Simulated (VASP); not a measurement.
# Ca2Si3N3 (P-3m1) in VASP: single point with PBE

Aim: the single point of Ca2Si3N3 with PBE.

All numbers are computed with VASP 6.6.1; they aren't measurements. Logs are shortened: lines on timing, memory, paths and dates and some standing lists are left out, and cuts for length are marked.

**1. The cell of the first run**

It takes space group P-3m1 (No. 164, trigonal). The conventional cell has a = 3.581 Å, b = 3.581 Å, c = 11.688 Å, α = 90.00°, β = 90.00°, γ = 120.00°. Ca (site symmetry 3m) has 6 N at 2.44 to 2.55 Å within 3.2 Å. Within 2.2 Å of Si (site symmetry 3m) lie 1 N at 1.63 Å. Within 3.3 Å of Si (site symmetry -3m) lie 6 Si at 2.51 Å. N (site symmetry 3m) has 1 Si at 1.63 Å within 2.2 Å. Within 3.6 Å of N (site symmetry -3m) lie 6 Ca at 2.55 Å and 12 N at 3.47 to 3.58 Å.

**2. Single point, PBE**

Input file INCAR:

```
PREC = Accurate ; ENCUT = 600
EDIFF = 1E-6 ; ISMEAR = 0
SIGMA = 0.2 ; LREAL = F
LASPH = T ; NELM = 120
ALGO = Normal ; ISIF = 2
LWAVE = F ; LCHARG = F
GGA = PE ; NBANDS = 34
GGA_COMPAT = F
```

Input file KPOINTS:

```
Automatic mesh
0
Gamma
  5 5 2
```

Input file POSCAR:

```
Ca2Si3N3
1.0
    3.5805021173      0.0000000000      0.0000000000
   -1.7902510587      3.1008057919      0.0000000000
    0.0000000000      0.0000000000     11.6882346014
Ca Si N
2 3 3
Direct
    0.6666666667      0.3333333333      0.8715885275
    0.3333333333      0.6666666667      0.1284114725
    0.6666666667      0.3333333333      0.3777105017
    0.3333333333      0.6666666667      0.6222894983
    0.0000000000      0.0000000000      0.5000000000
    0.6666666667      0.3333333333      0.2385247075
    0.3333333333      0.6666666667      0.7614752925
    0.0000000000      0.0000000000      0.0000000000
```

Potentials or basis: VASP PAW PBE potentials, release 64 (Ca_sv, Si, N).

On the command line:

```sh
cat potpaw_PBE.64/Ca_sv/POTCAR potpaw_PBE.64/Si/POTCAR potpaw_PBE.64/N/POTCAR > POTCAR
mpirun -np 1 vasp_std > vasp.out
```

OUTCAR:

```text
PREC = Accurate
   ENCUT = 600
   EDIFF = 1E-6
   ISMEAR = 0
   LREAL = F
   LASPH = T
   NELM = 120
   ISIF = 2
   GGA = PE

 ion  position               nearest neighbor table
   1  0.667  0.333  0.872-   7 2.44   7 2.44   7 2.44
   2  0.333  0.667  0.128-   6 2.44   6 2.44   6 2.44
   3  0.667  0.333  0.378-   6 1.63   5 2.51   5 2.51   5 2.51
   4  0.333  0.667  0.622-   7 1.63   5 2.51   5 2.51   5 2.51
   5  0.000  0.000  0.500-   3 2.51   4 2.51   3 2.51   4 2.51   3 2.51   4 2.51
   6  0.667  0.333  0.239-   3 1.63   2 2.44   2 2.44   2 2.44
   7  0.333  0.667  0.761-   4 1.63   1 2.44   1 2.44   1 2.44
   8  0.000  0.000  0.000-

  LATTYP: Found a hexagonal cell.
 ALAT       =     3.5805021173
 C/A-ratio  =     3.2644121463

  Lattice vectors:

 A1 = (   3.5805021173,   0.0000000000,   0.0000000000)
 A2 = (  -1.7902510587,   3.1008057919,   0.0000000000)
 A3 = (   0.0000000000,   0.0000000000,  11.6882346014)

Analysis of symmetry for initial positions (statically):
=====================================================================
 Subroutine PRICEL returns:
 Original cell was already a primitive cell.

 Routine SETGRP: Setting up the symmetry group for a
 hexagonal supercell.

 Subroutine GETGRP returns: Found 12 space group operations
 (whereof 12 operations were pure point group operations)
 out of a pool of 24 trial point group operations.

The static configuration has the point symmetry D_3d.

Analysis of symmetry for dynamics (positions and initial velocities):
=====================================================================
 Subroutine PRICEL returns:
 Original cell was already a primitive cell.

 Routine SETGRP: Setting up the symmetry group for a
 hexagonal supercell.

 Subroutine GETGRP returns: Found 12 space group operations
 (whereof 12 operations were pure point group operations)
 out of a pool of 24 trial point group operations.

The dynamic configuration has the point symmetry D_3d.

 Subroutine INISYM returns: Found 12 space group operations
 (whereof 12 operations are pure point group operations),
 and found     1 'primitive' translations

----------------------------------------------------------------------------------------

                                     Primitive cell

  volume of cell :     129.7679

  direct lattice vectors                    reciprocal lattice vectors
     3.580502117  0.000000000  0.000000000     0.279290437  0.161248409  0.000000000
    -1.790251059  3.100805792  0.000000000     0.000000000  0.322496818  0.000000000
     0.000000000  0.000000000 11.688234601     0.000000000  0.000000000  0.085556120

  length of vectors
     3.580502117  3.580502117 11.688234601     0.322496818  0.322496818  0.085556120

  position of ions in fractional coordinates (direct lattice)
     0.666666667  0.333333333  0.871588528
     0.333333333  0.666666667  0.128411472
     0.666666667  0.333333333  0.377710502
     0.333333333  0.666666667  0.622289498
     0.000000000  0.000000000  0.500000000
     0.666666667  0.333333333  0.238524707
     0.333333333  0.666666667  0.761475293
     0.000000000  0.000000000  0.000000000

  ion indices of the primitive-cell ions
   primitive index   ion index
                 1           1
                 2           2
                 3           3
                 4           4
                 5           5
                 6           6
                 7           7
                 8           8

----------------------------------------------------------------------------------------

 KPOINTS: Automatic mesh

Automatic generation of k-mesh.
 Grid dimensions read from file:
 generate k-points for:    5    5    2

 Generating k-lattice:

  Cartesian coordinates                     Fractional coordinates (reciprocal lattice)
     0.055858087  0.032249682  0.000000000     0.200000000  0.000000000  0.000000000
     0.000000000  0.064499364  0.000000000     0.000000000  0.200000000  0.000000000
     0.000000000  0.000000000  0.042778060     0.000000000  0.000000000  0.500000000

  Length of vectors
     0.064499364  0.064499364  0.042778060

  Shift w.r.t. Gamma in fractional coordinates (k-lattice)
     0.000000000  0.000000000  0.000000000

 Subroutine IBZKPT returns following result:
 ===========================================

 Found     10 irreducible k-points:

 Following reciprocal coordinates:
            Coordinates               Weight
  0.000000  0.000000  0.000000      1.000000
  0.200000  0.000000  0.000000      6.000000
  0.400000  0.000000  0.000000      6.000000
  0.200000  0.200000  0.000000      6.000000
  0.400000  0.200000  0.000000      6.000000
  0.000000  0.000000  0.500000      1.000000
  0.200000  0.000000  0.500000      6.000000
  0.400000  0.000000  0.500000      6.000000
  0.200000  0.200000  0.500000      6.000000
  0.400000  0.200000  0.500000      6.000000
   k-points           NKPTS =     10   k-points in BZ     NKDIM =     10   number of bands    NBANDS=     34
   number of dos      NEDOS =    301   number of ions     NIONS =      8
   total plane-waves  NPLWV =  86400
   dimension x,y,z NGX =    30 NGY =   30 NGZ =   96
   dimension x,y,z NGXF=    60 NGYF=   60 NGZF=  192
   ions per type =               2   3   3
   NGX,Y,Z   is equivalent  to a cutoff of  13.93, 13.93, 13.65 a.u.
   NGXF,Y,Z  is equivalent  to a cutoff of  27.86, 27.86, 27.31 a.u.
 SYSTEM =  unknown system
   PREC   = accura    normal or accurate (medium, high low for compatibility)
   ISTART =      0    job   : 0-new  1-cont  2-samecut
   ICHARG =      2    charge: 1-file 2-atom 10-const
   ISPIN  =      1    spin polarized calculation?
   LNONCOLLINEAR =      F non collinear calculations
   LSORBIT =      F    spin-orbit coupling
   LASPH  =      T    aspherical Exc in radial PAW
   ENCUT  =  600.0 eV  44.10 Ry    6.64 a.u.   7.15  7.15 23.34*2*pi/ulx,y,z
   NELM   =    120;   NELMIN=  2; NELMDL= -5     # of ELM steps
   EDIFF  = 0.1E-05   stopping-criterion for ELM
   LREAL  =      F    real-space projection
[... 7 lines left out ...]
   TEBEG  =    0.0;   TEEND  =   0.0 temperature during run
   PSTRESS=    0.0 pullay stress
   NELECT =      47.0000    total number of electrons
   NUPDOWN=      -1.0000    fix difference up-down
   EMIN   =  10.00;   EMAX   =-10.00  energy-range for DOS
   EFERMI =   0.00;   METHOD = LEGACY
   ISMEAR =     0;   SIGMA  =   0.20  broadening in eV -4-tet -1-fermi 0-gaus
   EFERMI_NEDOS =   21; number of points for ismear=-14 and -15
   IALGO  =     38    algorithm
   IMIX   =      4    mixing-type and parameters
     AMIX     =   0.40;   BMIX     =  1.00
     AMIX_MAG =   1.60;   BMIX_MAG =  1.00
  volume/ion in A,a.u.               =      16.22       109.46
  Fermi-wavevector in a.u.,A,eV,Ry     =   1.166948  2.205213 18.527985  1.361769
  Thomas-Fermi vector in A             =   2.303455
   LORBIT       =      0    0 simple, 1 ext, 2 COOP (PROOUT), +10 PAW based schemes
   GGA     = PE    functional components
   LHFCALC =     F    Hartree Fock is set to
   AEXX    =    0.0000 exact exchange contribution
   IVDW    =     0    specifies the selected vdW correction
   LEPSILON=     F    determine dielectric tensor
   LRPA    =     F    only Hartree local field effects (RPA)
 non-spin polarized calculation
 Gauss-broadening in eV      SIGMA  =   0.20
  energy-cutoff  :      600.00
  volume of cell :      129.77
 maximum number of plane-waves:      4353
 NGX is ok and might be reduce to    30
   NGX = 15   NGY = 15   NGZ = 47

 number of electron      46.9999994 magnetization

 Free energy of the ion-electron system (eV)
  ---------------------------------------------------
  ext. energy  EPLUGINS =         0.00000000
  ---------------------------------------------------
  free energy    TOTEN  =       -46.92024885 eV

  energy without entropy =      -46.78645440  energy(sigma->0) =      -46.85335163

 E-fermi :   3.8002     XC(G=0):  -9.8793

 val. band max:        3.7363986251   @ k =   0.2000   0.0000   0.5000
 cond. band min:       3.8118125964   @ k =   0.4000   0.0000   0.0000
 fundamental gap:      0.0754139712
 Fermi energy:         3.8001973864

 k-point     1 :       0.0000    0.0000    0.0000
  band No.  band energies     occupation
      1     -34.3892      2.00000
      2     -34.3682      2.00000
      3     -15.6739      2.00000
      4     -15.4521      2.00000
      5     -15.3033      2.00000
      6     -15.3033      2.00000
[... 26 lines left out ...]
     33      10.0211      0.00000
     34      10.0212      0.00000

 k-point     2 :       0.2000    0.0000    0.0000
  band No.  band energies     occupation
      1     -34.3753      2.00000
      2     -34.3579      2.00000
      3     -15.6139      2.00000
      4     -15.4928      2.00000
      5     -15.4315      2.00000
      6     -15.3747      2.00000
[... 26 lines left out ...]
     33      10.2194      0.00000
     34      10.4568      0.00000

 k-point     3 :       0.4000    0.0000    0.0000
  band No.  band energies     occupation
      1     -34.3515      2.00000
      2     -34.3425      2.00000
      3     -15.7036      2.00000
      4     -15.6253      2.00000
      5     -15.4851      2.00000
      6     -15.3849      2.00000
[... 26 lines left out ...]
     33      11.0587      0.00000
     34      11.4600      0.00000

 k-point     4 :       0.2000    0.2000    0.0000
  band No.  band energies     occupation
      1     -34.3563      2.00000
      2     -34.3452      2.00000
      3     -15.6063      2.00000
      4     -15.5883      2.00000
      5     -15.5045      2.00000
      6     -15.4065      2.00000
[... 26 lines left out ...]
     33      10.6546      0.00000
     34      11.1958      0.00000

 k-point     5 :       0.4000    0.2000    0.0000
  band No.  band energies     occupation
      1     -34.3429      2.00000
      2     -34.3389      2.00000
      3     -15.6805      2.00000
      4     -15.6189      2.00000
      5     -15.4897      2.00000
      6     -15.4458      2.00000
[... 26 lines left out ...]
     33      10.9370      0.00000
     34      10.9516      0.00000

 k-point     6 :       0.0000    0.0000    0.5000
  band No.  band energies     occupation
      1     -34.3892      2.00000
      2     -34.3682      2.00000
      3     -15.6738      2.00000
      4     -15.4523      2.00000
      5     -15.3033      2.00000
      6     -15.3033      2.00000
[... 26 lines left out ...]
     33       9.8760      0.00000
     34      10.1498      0.00000

 k-point     7 :       0.2000    0.0000    0.5000
  band No.  band energies     occupation
      1     -34.3753      2.00000
      2     -34.3579      2.00000
      3     -15.6138      2.00000
      4     -15.4929      2.00000
      5     -15.4315      2.00000
      6     -15.3748      2.00000
[... 26 lines left out ...]
     33      10.0451      0.00000
     34      10.5816      0.00000

 k-point     8 :       0.4000    0.0000    0.5000
  band No.  band energies     occupation
      1     -34.3515      2.00000
      2     -34.3425      2.00000
      3     -15.7036      2.00000
      4     -15.6253      2.00000
      5     -15.4851      2.00000
      6     -15.3849      2.00000
[... 26 lines left out ...]
     33      10.9355      0.00000
     34      11.4173      0.00000

 k-point     9 :       0.2000    0.2000    0.5000
  band No.  band energies     occupation
      1     -34.3563      2.00000
      2     -34.3452      2.00000
      3     -15.6063      2.00000
      4     -15.5884      2.00000
      5     -15.5044      2.00000
      6     -15.4065      2.00000
[... 26 lines left out ...]
     33      10.5635      0.00000
     34      11.0351      0.00000

 k-point    10 :       0.4000    0.2000    0.5000
  band No.  band energies     occupation
      1     -34.3430      2.00000
      2     -34.3389      2.00000
      3     -15.6805      2.00000
      4     -15.6189      2.00000
      5     -15.4897      2.00000
      6     -15.4458      2.00000
[... 26 lines left out ...]
     33      10.6214      0.00000
     34      11.1393      0.00000

------------------------ aborting loop because EDIFF is reached ----------------------------------------

  FORCE on cell =-STRESS in cart. coord.  units (eV):
  Direction    XX          YY          ZZ          XY          YZ          ZX
  --------------------------------------------------------------------------------------
  -------------------------------------------------------------------------------------
  Total        0.2105551      0.2105551      0.3884897     -0.0000000      0.0000000      0.0000000
  in kB        2.5996150      2.5996150      4.7964798     -0.0000000      0.0000000      0.0000000
  external PRESSURE =       3.3319032 kB  Pullay stress =       0.0000000 kB

 VOLUME and BASIS-vectors are now :
 -----------------------------------------------------------------------------
  energy-cutoff  :      600.00
  volume of cell :      129.77
      direct lattice vectors                 reciprocal lattice vectors
     3.580502117  0.000000000  0.000000000     0.279290437  0.161248409  0.000000000
    -1.790251059  3.100805792  0.000000000     0.000000000  0.322496818  0.000000000
     0.000000000  0.000000000 11.688234601     0.000000000  0.000000000  0.085556120

 POSITION                                       TOTAL-FORCE (eV/Angst)
 -----------------------------------------------------------------------------------
      1.79025      1.03360     10.18733         0.000000      0.000000     -0.007944
     -0.00000      2.06720      1.50090        -0.000000     -0.000000      0.007944
      1.79025      1.03360      4.41477        -0.000000      0.000000      0.049658
     -0.00000      2.06720      7.27347         0.000000      0.000000     -0.049658
      0.00000      0.00000      5.84412        -0.000000      0.000000      0.000000
      1.79025      1.03360      2.78793        -0.000000     -0.000000     -0.024118
     -0.00000      2.06720      8.90030         0.000000      0.000000      0.024118
      0.00000      0.00000      0.00000        -0.000000      0.000000      0.000000
 -----------------------------------------------------------------------------------
    total drift:                               -0.000000      0.000000      0.000000

  FREE ENERGIE OF THE ION-ELECTRON SYSTEM (eV)
  ---------------------------------------------------
  free  energy   TOTEN  =       -46.9202488466 eV

  energy  without entropy=      -46.7864544038  energy(sigma->0) =      -46.85335163
```

Run time: 1.8 min. Hardware: 1 thread of Intel Xeon (Emerald Rapids), shared host; peak memory 0.3 GiB.

What came out:

- Free energy: -46.9202 eV
- Pressure: 0.3 GPa
- Largest force: 0.050 eV/Å
- Band gap on the k mesh: zero (an odd number of electrons rules out a gap without spin polarisation)

Forces on the atoms (eV/Å):
```
Ca   0.000  0.000 -0.008
Ca   0.000  0.000  0.008
Si   0.000  0.000  0.050
Si   0.000  0.000 -0.050
Si   0.000  0.000  0.000
N    0.000  0.000 -0.024
N    0.000  0.000  0.024
N    0.000  0.000  0.000
```

Stress tensor (GPa, compression positive):
```
0.26 0.00 0.00
0.00 0.26 0.00
0.00 0.00 0.48
```

Caveat: the k points lie up to 0.41 Å⁻¹ apart, too coarse for converged energies and pressures of a metal; an odd number of electrons without spin polarisation forces a metal; a magnetic or distorted state may lie lower.

The gap in the log of VASP goes by the Fermi energy; the results here count the filled bands.